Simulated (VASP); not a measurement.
Mg2Si (space group Pnma): computed properties

All values below come from r2SCAN meta-GGA, VASP's PBE PAW potentials (set 64) (plane waves; VASP).

| Quantity | Result |
|---|---|
| space group | Pnma (62) |
| cell | a = 6.9919 Å, b = 4.1809 Å, c = 7.9821 Å, α = β = γ = 90.00° |
| volume per atom | 19.44 Å^3/atom |
| band gap (over mesh and band path) | none (metal, semimetal or under 0.01 eV) |
| density | 2.18 g/cm³ |

Space group Pnma (No. 62); a = 6.9919 Å, b = 4.1809 Å, c = 7.9821 Å, α = β = γ = 90.00°

| atom | site | symmetry | x | y | z |
|---|---|---|---|---|---|
| Mg | 4c | .m. | 0.0323 | 0.2500 | 0.8347 |
| Mg | 4c | .m. | 0.1397 | 0.2500 | 0.4393 |
| Si | 4c | .m. | 0.2532 | 0.2500 | 0.1250 |

The structure comes from a computed database's Mg2Si entry (Pnma); how it stands against other phases isn't given here. It was relaxed first. Symmetry was kept, so distortions that lower it aren't found.
